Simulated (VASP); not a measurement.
# AgF in VASP: a series of runs, part 2 of 2

VASP 6.6.1. The steps go on from the part before.

## (4) Single point, r2SCAN (strain +1.4%)

POSCAR

```
AgF
1.0
    0.0000000000      2.7126896868      2.7126896868
    2.7126896868      0.0000000000      2.7126896868
    2.7126896868      2.7126896868      0.0000000000
Ag F
1 1
Direct
    0.0000000000      0.0000000000      0.0000000000
    0.2500000000      0.2500000000      0.2500000000
```

INCAR.step1

```
PREC = Accurate
ENCUT = 660
ISMEAR = 0
SIGMA = 0.01
LREAL = False
LASPH = True
NELM = 120
NBANDS = 16
GGA = PE
ALGO = Normal
EDIFF = 1E-5
LWAVE = True
LCHARG = False
GGA_COMPAT = False
```

INCAR.step2

```
PREC = Accurate
ENCUT = 660
EDIFF = 1E-6
ISMEAR = 0
SIGMA = 0.01
LREAL = False
LASPH = True
NELM = 120
ALGO = Normal
ISIF = 2
LWAVE = False
LCHARG = False
METAGGA = R2SCAN
LMIXTAU = True
NBANDS = 16
ISTART = 1
GGA_COMPAT = False
```

KPOINTS

```
regular mesh
0
Gamma
  8 8 8
```

Potentials or basis: VASP PAW PBE potentials, release 64 (Ag, F).

Command:

```
> cat potpaw_PBE.64/Ag/POTCAR potpaw_PBE.64/F/POTCAR > POTCAR
> cp INCAR.step1 INCAR
> mpirun -np 1 vasp_std > vasp.out
> cp INCAR.step2 INCAR
> mpirun -np 1 vasp_std > vasp.out
```

OUTCAR:

```text
PREC = Accurate
   ENCUT = 660
   EDIFF = 1E-6
   ISMEAR = 0
   LREAL = False
   LASPH = True
   NELM = 120
   ISIF = 2
   METAGGA = R2SCAN
   ISTART = 1

 ion  position               nearest neighbor table
   1  0.000  0.000  0.000-   2 2.35   2 2.35   2 2.35   2 2.35
   2  0.250  0.250  0.250-   1 2.35   1 2.35   1 2.35   1 2.35

  LATTYP: Found a face centered cubic cell.
 ALAT       =     5.4253793736

  Lattice vectors:

 A1 = (   0.0000000000,   2.7126896868,   2.7126896868)
 A2 = (   2.7126896868,   0.0000000000,   2.7126896868)
[... 624 lines left out ...]
      3      -3.5070      2.00000
      4      -3.3818      2.00000
      5      -0.8456      2.00000
      6      -0.7105      2.00000
[... 8 lines left out ...]
     15      18.2495      0.00000
     16      20.7994      0.00000

 [... further k-points ...]
[... 5 lines left out ...]
  --------------------------------------------------------------------------------------
  -------------------------------------------------------------------------------------
  Total       -0.5080179     -0.5080179     -0.5080179      0.0000000      0.0000000      0.0000000
  in kB      -20.3872779    -20.3872779    -20.3872779      0.0000000      0.0000000      0.0000000
  external PRESSURE =     -20.3872779 kB  Pullay stress =       0.0000000 kB

 VOLUME and BASIS-vectors are now :
 -----------------------------------------------------------------------------
  energy-cutoff  :      660.00
  volume of cell :       39.92
      direct lattice vectors                 reciprocal lattice vectors
     0.000000000  2.712689687  2.712689687    -0.184318908  0.184318908  0.184318908
     2.712689687  0.000000000  2.712689687     0.184318908 -0.184318908  0.184318908
     2.712689687  2.712689687  0.000000000     0.184318908  0.184318908 -0.184318908

 POSITION                                       TOTAL-FORCE (eV/Angst)
 -----------------------------------------------------------------------------------
      0.00000      0.00000      0.00000         0.000000      0.000000     -0.000000
      1.35634      1.35634      1.35634        -0.000000     -0.000000      0.000000
 -----------------------------------------------------------------------------------
    total drift:                               -0.000000     -0.000000     -0.000000

  FREE ENERGIE OF THE ION-ELECTRON SYSTEM (eV)
  ---------------------------------------------------
  free  energy   TOTEN  =       -26.4427024222 eV

  energy  without entropy=      -26.4427024222  energy(sigma->0) =      -26.44270242
```

OUTCAR.step1:

```text
PREC = Accurate
   ENCUT = 660
   ISMEAR = 0
   LREAL = False
   LASPH = True
[... 677 lines left out ...]
      0.00000      0.00000      0.00000        -0.000000      0.000000     -0.000000
      1.35634      1.35634      1.35634         0.000000     -0.000000      0.000000
 -----------------------------------------------------------------------------------
    total drift:                               -0.000000     -0.000000     -0.000000

  FREE ENERGIE OF THE ION-ELECTRON SYSTEM (eV)
  ---------------------------------------------------
  free  energy   TOTEN  =        -6.3003712619 eV

  energy  without entropy=       -6.3003712619  energy(sigma->0) =       -6.30037126
```

Wall time 88 s (1 thread of Intel Xeon 8259CL, shared host); peak memory 0.2 GiB.

What came out:

- Free energy: -26.4427 eV
- Pressure: -2.0 GPa
- Band gap on the k mesh: 0.47 eV

Levels at points of the mesh, in eV from the valence-band top:
| k point | band 7 | band 8 | band 9 | band 10 | band 11 | band 12 |
| --- | --- | --- | --- | --- | --- | --- |
| (0.00, 0.00, 0.00) | 0.00 | 0.00 | 0.00 | 0.47 | 13.55 | 13.55 |
| (0.50, 0.00, 0.00) | -1.19 | -0.33 | -0.33 | 4.89 | 5.81 | 13.14 |
| (0.50, 0.50, 0.00) | -1.04 | -0.67 | -0.67 | 6.07 | 6.81 | 11.13 |

Caveat: the cell differs from its parent crystal (strain +1.4%); the PAW data sets were made with another functional, which shifts forces and pressure a little. A k mesh can miss the band edges.

## (5) The runs side by side

```tsv
level	cell	cutoff (eV)	smearing	gap on the mesh (eV)	pressure (GPa)
PBE	a = 3.836 Å, angles 60.0°, 2 atoms	600	fermi-dirac 0.02 eV	0.18	0.7
PBE	a = 3.730, b = 3.730, c = 3.678 Å, angles 60.5, 60.5, 59.1°, 2 atoms	600	fermi-dirac 0.02 eV	none	6.0
r2SCAN	a = 3.836 Å, angles 60.0°, 2 atoms	660	gaussian 0.01 eV	0.47	-2.0
```

Alike in all rows: task single point; potentials or basis VASP PAW PBE potentials, release 64 (Ag, F); no spin polarisation; k mesh 8 × 8 × 8.

Caveats: the cell stands under pressure (at least some runs); the PAW data sets were made with another functional, which shifts forces and pressure a little (at least some runs).

Absolute energies hang on the potentials; compare differences alone.
